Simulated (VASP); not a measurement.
# AgPt6 (1 monolayer of Ag on Pt(111)) in VASP: settings compared

The runs below take AgPt6 (1 monolayer of Ag on Pt(111)) through single point, with PBE, PBE+D3(BJ).

Everything below comes from runs of VASP 6.6.1. Logs are shortened: lines on timing, memory, paths and dates and some standing lists are left out, and cuts for length are marked.

### Step 1. The cell of the first run

The cell holds a slab with vacuum, 7 atoms: a = 2.772 Å, b = 2.772 Å, c = 31.666 Å, α = 90.00°, β = 90.00°, γ = 120.00°.

### Step 2. Single point, PBE

Input file INCAR:

```
SYSTEM = AgPt6
  PREC = Accurate
  ENCUT = 520
  EDIFF = 1E-6
  ISMEAR = 1
  SIGMA = 0.1
  LREAL = .FALSE.
  LASPH = .TRUE.
  NELM = 60
  ALGO = Normal
  ISIF = 2
  LWAVE = .FALSE.
  LCHARG = .FALSE.
  LDIPOL = .TRUE.
  IDIPOL = 3
  DIPOL = 0.5 0.5 0.501
  GGA = PE
  NBANDS = 44
```

Input file KPOINTS:

```
Automatic mesh
0
G
  12 12 1
  0 0 0
```

Input file POSCAR:

```
AgPt6
1.0
    2.7718585823      0.0000000000      0.0000000000
   -1.3859292911      2.4004999479      0.0000000000
    0.0000000000      0.0000000000     31.6660652761
Pt Ag
6 1
Direct
    0.3333333333      0.6666666667      0.2842159239
    0.6666666667      0.3333333333      0.3556871672
    0.0000000000      0.0000000000      0.4271584105
    0.3333333333      0.6666666667      0.4986296538
    0.6666666667      0.3333333333      0.5722012107
    0.0000000000      0.0000000000      0.6468329929
    0.3333333333      0.6666666667      0.7234224144
```

Potentials or basis: VASP PAW PBE potentials, release 64 (Pt, Ag).

On the command line:

```bash
cat potpaw_PBE.64/Pt/POTCAR potpaw_PBE.64/Ag/POTCAR > POTCAR
mpirun -np 1 vasp_std > vasp.out
```

OUTCAR:

```text
SYSTEM = AgPt6
   PREC = Accurate
   ENCUT = 520
   EDIFF = 1E-6
   ISMEAR = 1
   LREAL = .FALSE.
   LASPH = .TRUE.
   NELM = 60
   ISIF = 2
   GGA = PE

 ion  position               nearest neighbor table
   1  0.333  0.667  0.284-   2 2.77   2 2.77   2 2.77
   2  0.667  0.333  0.356-   1 2.77   3 2.77   1 2.77   3 2.77   3 2.77   1 2.77
   3  0.000  0.000  0.427-   2 2.77   4 2.77   2 2.77   4 2.77   2 2.77   4 2.77
   4  0.333  0.667  0.499-   3 2.77   3 2.77   3 2.77   5 2.83   5 2.83   5 2.83
   5  0.667  0.333  0.572-   4 2.83   4 2.83   4 2.83   6 2.85   6 2.85   6 2.85
   6  0.000  0.000  0.647-   5 2.85   5 2.85   5 2.85   7 2.91   7 2.91   7 2.91
   7  0.333  0.667  0.723-   6 2.91   6 2.91   6 2.91

  LATTYP: Found a hexagonal cell.
 ALAT       =     2.7718585823
 C/A-ratio  =    11.4241272907

  Lattice vectors:

 A1 = (   2.7718585823,   0.0000000000,   0.0000000000)
 A2 = (  -1.3859292911,   2.4004999479,   0.0000000000)
 A3 = (   0.0000000000,   0.0000000000,  31.6660652761)

Analysis of symmetry for initial positions (statically):
=====================================================================
 Subroutine PRICEL returns:
 Original cell was already a primitive cell.

 Routine SETGRP: Setting up the symmetry group for a
 hexagonal supercell.

 Subroutine GETGRP returns: Found  6 space group operations
 (whereof  6 operations were pure point group operations)
 out of a pool of 24 trial point group operations.

The static configuration has the point symmetry C_3v.

Analysis of symmetry for dynamics (positions and initial velocities):
=====================================================================
 Subroutine PRICEL returns:
 Original cell was already a primitive cell.

 Routine SETGRP: Setting up the symmetry group for a
 hexagonal supercell.

 Subroutine GETGRP returns: Found  6 space group operations
 (whereof  6 operations were pure point group operations)
 out of a pool of 24 trial point group operations.

The dynamic configuration has the point symmetry C_3v.

 Subroutine INISYM returns: Found  6 space group operations
 (whereof  6 operations are pure point group operations),
 and found     1 'primitive' translations

----------------------------------------------------------------------------------------

                                     Primitive cell

  volume of cell :     210.7011

  direct lattice vectors                    reciprocal lattice vectors
     2.771858582  0.000000000  0.000000000     0.360768766  0.208289944  0.000000000
    -1.385929291  2.400499948  0.000000000     0.000000000  0.416579888  0.000000000
     0.000000000  0.000000000 31.666065276     0.000000000  0.000000000  0.031579547

  length of vectors
     2.771858582  2.771858582 31.666065276     0.416579888  0.416579888  0.031579547

  position of ions in fractional coordinates (direct lattice)
     0.333333333  0.666666667  0.284215924
     0.666666667  0.333333333  0.355687167
     0.000000000  0.000000000  0.427158410
     0.333333333  0.666666667  0.498629654
     0.666666667  0.333333333  0.572201211
     0.000000000  0.000000000  0.646832993
     0.333333333  0.666666667  0.723422414

  ion indices of the primitive-cell ions
   primitive index   ion index
                 1           1
                 2           2
                 3           3
                 4           4
                 5           5
                 6           6
                 7           7

----------------------------------------------------------------------------------------

 KPOINTS: Automatic mesh

Automatic generation of k-mesh.
 Grid dimensions read from file:
 generate k-points for:   12   12    1

 Generating k-lattice:

  Cartesian coordinates                     Fractional coordinates (reciprocal lattice)
     0.030064064  0.017357495  0.000000000     0.083333333 -0.000000000  0.000000000
     0.000000000  0.034714991  0.000000000     0.000000000  0.083333333  0.000000000
     0.000000000  0.000000000  0.031579547     0.000000000  0.000000000  1.000000000

  Length of vectors
     0.034714991  0.034714991  0.031579547

  Shift w.r.t. Gamma in fractional coordinates (k-lattice)
     0.000000000  0.000000000  0.000000000

 Subroutine IBZKPT returns following result:
 ===========================================

 Found     19 irreducible k-points:

 Following reciprocal coordinates:
            Coordinates               Weight
  0.000000  0.000000  0.000000      1.000000
  0.083333  0.000000  0.000000      6.000000
  0.166667  0.000000  0.000000      6.000000
  0.250000  0.000000  0.000000      6.000000
  0.333333  0.000000  0.000000      6.000000
  0.416667  0.000000  0.000000      6.000000
[... 11 lines left out ...]
  0.333333  0.250000  0.000000     12.000000
  0.333333  0.333333  0.000000      2.000000
   k-points           NKPTS =     19   k-points in BZ     NKDIM =     19   number of bands    NBANDS=     44
   number of dos      NEDOS =    301   number of ions     NIONS =      7
   total plane-waves  NPLWV = 138240
   dimension x,y,z NGX =    24 NGY =   24 NGZ =  240
   dimension x,y,z NGXF=    48 NGYF=   48 NGZF=  480
   ions per type =               6   1
   NGX,Y,Z   is equivalent  to a cutoff of  14.39, 14.39, 12.60 a.u.
   NGXF,Y,Z  is equivalent  to a cutoff of  28.79, 28.79, 25.20 a.u.
 SYSTEM =  AgPt6
   PREC   = accura    normal or accurate (medium, high low for compatibility)
   ISTART =      0    job   : 0-new  1-cont  2-samecut
   ICHARG =      2    charge: 1-file 2-atom 10-const
   ISPIN  =      1    spin polarized calculation?
   LNONCOLLINEAR =      F non collinear calculations
   LSORBIT =      F    spin-orbit coupling
   LASPH  =      T    aspherical Exc in radial PAW
   ENCUT  =  520.0 eV  38.22 Ry    6.18 a.u.   5.15  5.15 58.88*2*pi/ulx,y,z
   NELM   =     60;   NELMIN=  2; NELMDL= -5     # of ELM steps
   EDIFF  = 0.1E-05   stopping-criterion for ELM
   LREAL  =      F    real-space projection
   EDIFFG = 0.1E-04   stopping-criterion for IOM
   NSW    =      0    number of steps for IOM
   IBRION =     -1    ionic relax: 0-MD 1-quasi-New 2-CG
   NFREE  =      0    steps in history (QN), initial steepest desc. (CG)
   ISIF   =      2    stress and relaxation
   ISYM   =      2    0-nonsym 1-usesym 2-fastsym
   POTIM  = 0.5000    time-step for ionic-motion
   TEBEG  =    0.0;   TEEND  =   0.0 temperature during run
   PSTRESS=    0.0 pullay stress
   NELECT =      71.0000    total number of electrons
   NUPDOWN=      -1.0000    fix difference up-down
   EMIN   =  10.00;   EMAX   =-10.00  energy-range for DOS
   EFERMI =   0.00;   METHOD = LEGACY
   ISMEAR =     1;   SIGMA  =   0.10  broadening in eV -4-tet -1-fermi 0-gaus
   EFERMI_NEDOS =   21; number of points for ismear=-14 and -15
   IALGO  =     38    algorithm
   IMIX   =      4    mixing-type and parameters
     AMIX     =   0.40;   BMIX     =  1.00
     AMIX_MAG =   1.60;   BMIX_MAG =  1.00
  volume/ion in A,a.u.               =      30.10       203.13
  Fermi-wavevector in a.u.,A,eV,Ry     =   1.139214  2.152802 17.657758  1.297809
  Thomas-Fermi vector in A             =   2.275918
   LORBIT       =      0    0 simple, 1 ext, 2 COOP (PROOUT), +10 PAW based schemes
   GGA     = PE    functional components
   LHFCALC =     F    Hartree Fock is set to
   AEXX    =    0.0000 exact exchange contribution
   IVDW    =     0    specifies the selected vdW correction
   LEPSILON=     F    determine dielectric tensor
   LRPA    =     F    only Hartree local field effects (RPA)
 non-spin polarized calculation
 Methfessel and Paxton  Order N= 1 SIGMA  =   0.10
  energy-cutoff  :      520.00
  volume of cell :      210.70
 maximum number of plane-waves:      5702
 NGX is ok and might be reduce to    24
   NGX = 11   NGY = 11   NGZ =117

 dipolmoment           0.000000      0.000000      0.028568 electrons x Angstroem

 number of electron      71.0000001 magnetization

 dipolmoment           0.000000      0.000000     -0.031447 electrons x Angstroem

 Free energy of the ion-electron system (eV)
  ---------------------------------------------------
  ext. energy  EPLUGINS =         0.00000000
  ---------------------------------------------------
  free energy    TOTEN  =       -38.32900036 eV

  energy without entropy =      -38.32876002  energy(sigma->0) =      -38.32892024

 E-fermi :   2.8595     XC(G=0):  -7.3605

 val. band max:        2.8584478937   @ k =   0.0833   0.0000   0.0000
 cond. band min:       2.8612177789   @ k =   0.4167   0.0833   0.0000
 fundamental gap:      0.0027698852
 Fermi energy:         2.8595195129

 k-point     1 :       0.0000    0.0000    0.0000
  band No.  band energies     occupation
      1      -7.0157      2.00000
      2      -6.2798      2.00000
      3      -5.4997      2.00000
      4      -4.7554      2.00000
      5      -4.3431      2.00000
      6      -4.2357      2.00000
[... 36 lines left out ...]
     43       3.1506     -0.00031
     44       7.3582      0.00000

 k-point     2 :       0.0833    0.0000    0.0000
  band No.  band energies     occupation
      1      -6.7707      2.00000
      2      -6.0402      2.00000
      3      -5.2629      2.00000
      4      -4.5162      2.00000
      5      -4.1120      2.00000
      6      -4.0004      2.00000
[... 36 lines left out ...]
     43       4.3791     -0.00000
     44       7.5251      0.00000

 k-point     3 :       0.1667    0.0000    0.0000
  band No.  band energies     occupation
      1      -6.0829      2.00000
      2      -5.3812      2.00000
      3      -4.6328      2.00000
      4      -3.8997      2.00000
      5      -3.5215      2.00000
      6      -3.3877      2.00000
[... 36 lines left out ...]
     43       5.9092      0.00000
     44       8.0090      0.00000

 k-point     4 :       0.2500    0.0000    0.0000
  band No.  band energies     occupation
      1      -5.1358      2.00000
      2      -4.5334      2.00000
      3      -3.9406      2.00000
      4      -3.4000      2.00000
      5      -3.0576      2.00000
      6      -2.7995      2.00000
[... 647 lines left out ...]
     43      10.0151      0.00000
     44      10.1169      0.00000

 k-point    18 :       0.3333    0.2500    0.0000
  band No.  band energies     occupation
      1      -3.1233      2.00000
      2      -3.0233      2.00000
      3      -2.6453      2.00000
      4      -2.5977      2.00000
      5      -2.4318      2.00000
      6      -2.3162      2.00000
[... 36 lines left out ...]
     43       8.9324      0.00000
     44       9.2268      0.00000

 k-point    19 :       0.3333    0.3333    0.0000
  band No.  band energies     occupation
      1      -2.7605      2.00000
      2      -2.7498      2.00000
      3      -2.7301      2.00000
      4      -2.3027      2.00000
      5      -2.2604      2.00000
      6      -2.2502      2.00000
[... 36 lines left out ...]
     43       8.9815      0.00000
     44       9.0052      0.00000

------------------------ aborting loop because EDIFF is reached ----------------------------------------

 vacuum level on the upper side and lower side of the slab       (xc-potential included)        -0.428         0.413

  FORCE on cell =-STRESS in cart. coord.  units (eV):
  Direction    XX          YY          ZZ          XY          YZ          ZX
  --------------------------------------------------------------------------------------
  -------------------------------------------------------------------------------------
  Total        1.6664699      1.6664699      2.4262959      0.0000000      0.0000000     -0.0000000
  in kB       12.6718841     12.6718841     18.4496223      0.0000000      0.0000000     -0.0000000
  external PRESSURE =      14.5977968 kB  Pullay stress =       0.0000000 kB

 VOLUME and BASIS-vectors are now :
 -----------------------------------------------------------------------------
  energy-cutoff  :      520.00
  volume of cell :      210.70
      direct lattice vectors                 reciprocal lattice vectors
     2.771858582  0.000000000  0.000000000     0.360768766  0.208289944  0.000000000
    -1.385929291  2.400499948  0.000000000     0.000000000  0.416579888  0.000000000
     0.000000000  0.000000000 31.666065276     0.000000000  0.000000000  0.031579547

 POSITION                                       TOTAL-FORCE (eV/Angst)
 -----------------------------------------------------------------------------------
     -0.00000      1.60033      9.00000        -0.000000     -0.000000     -0.505844
      1.38593      0.80017     11.26321         0.000000     -0.000000      0.200113
      0.00000      0.00000     13.52643        -0.000000     -0.000000     -0.019097
     -0.00000      1.60033     15.78964         0.000000      0.000000      0.326720
      1.38593      0.80017     18.11936         0.000000     -0.000000      0.010944
      0.00000      0.00000     20.48266        -0.000000     -0.000000     -0.000773
     -0.00000      1.60033     22.90794        -0.000000      0.000000     -0.012063
 -----------------------------------------------------------------------------------
    total drift:                                0.000000     -0.000000      0.000326

  FREE ENERGIE OF THE ION-ELECTRON SYSTEM (eV)
  ---------------------------------------------------
  free  energy   TOTEN  =       -38.3290003572 eV

  energy  without entropy=      -38.3287600186  energy(sigma->0) =      -38.32892024

 vacuum level on the upper side and lower side of the slab         7.707         8.568
```

Run time: 7.8 min. Hardware: 1 thread of Intel Xeon Platinum 8488C (Sapphire Rapids), shared host; peak memory 0.45 GiB.

What came out:

* Free energy: -38.3290 eV
* Largest force: 0.506 eV/Å

Forces in eV/Å, atoms in the order of the input:
```
Pt   0.000  0.000 -0.506
Pt   0.000  0.000  0.200
Pt   0.000  0.000 -0.019
Pt   0.000  0.000  0.327
Pt   0.000  0.000  0.011
Pt   0.000  0.000 -0.001
Ag   0.000  0.000 -0.012
```

Levels at points of the mesh, in eV from the Fermi level:
```csv
k point,band 31,band 32,band 33,band 34,band 35,band 36,band 37,band 38,band 39,band 40
"(0.00, 0.00, 0.00)",-1.65,-1.51,-1.51,-1.23,-1.23,-0.78,-0.78,-0.31,-0.31,-0.22
"(0.50, 0.00, 0.00)",0.19,0.29,0.38,0.41,0.49,0.61,1.58,2.11,2.50,2.72
```

Caveat: spin-orbit coupling is left out, which moves the levels of the heavy elements.

### Step 3. Single point, PBE+D3(BJ)

Input file INCAR:

```
ALGO = Normal
DIPOL = 0.5 0.5 0.500
EDIFF = 1E-6
ENCUT = 520
GGA = PE
IDIPOL = 3
ISIF = 2
ISMEAR = 1
IVDW = 12
LASPH = True
LCHARG = True
LDIPOL = True
LELF = True
LREAL = False
LVACPOTAV = True
LVHAR = True
LWAVE = False
NBANDS = 44
NELM = 100
PREC = Accurate
SIGMA = 0.1
```

Input file KPOINTS:

```
k-points
0
Gamma
  12 12 1
```

Edit POSCAR of step 2 so:

```diff
@@ -12,4 +12,4 @@
     0.3333333333      0.6666666667      0.4986296538
-    0.6666666667      0.3333333333      0.5722012107
-    0.0000000000      0.0000000000      0.6468329929
-    0.3333333333      0.6666666667      0.7234224144
+    0.6666666667      0.3333333333      0.5706086536
+    0.0000000000      0.0000000000      0.6436087553
+    0.3333333333      0.6666666667      0.7188299491
```

Potentials or basis: VASP PAW PBE potentials, release 64 (Pt, Ag).

On the command line:

```bash
cat potpaw_PBE.64/Pt/POTCAR potpaw_PBE.64/Ag/POTCAR > POTCAR
mpirun -np 1 vasp_std > vasp.out
```

Wall time 9.4 min (1 thread of Intel Xeon Platinum 8488C (Sapphire Rapids), shared host); peak memory 0.45 GiB.

Results (log left out):

```yaml
Free_energy: -42.8450 eV
Largest_force: 0.306 eV/Å
Dispersion_energy_per_atom: -0.648 eV
```

Forces on the atoms (eV/Å):
```
Pt   0.000  0.000 -0.301
Pt   0.000  0.000  0.306
Pt   0.000  0.000  0.010
Pt   0.000  0.000  0.003
Pt   0.000  0.000  0.004
Pt   0.000  0.000 -0.011
Ag   0.000  0.000 -0.012
```

Levels at points of the mesh, in eV from the Fermi level:
| k point | band 33 | band 34 | band 35 | band 36 | band 37 | band 38 |
| --- | --- | --- | --- | --- | --- | --- |
| (0.00, 0.00, 0.00) | -1.57 | -1.30 | -1.30 | -0.83 | -0.83 | -0.32 |
| (0.50, 0.00, 0.00) | 0.34 | 0.36 | 0.45 | 0.61 | 1.58 | 2.08 |

Caveat: spin-orbit coupling is left out, which moves the levels of the heavy elements.
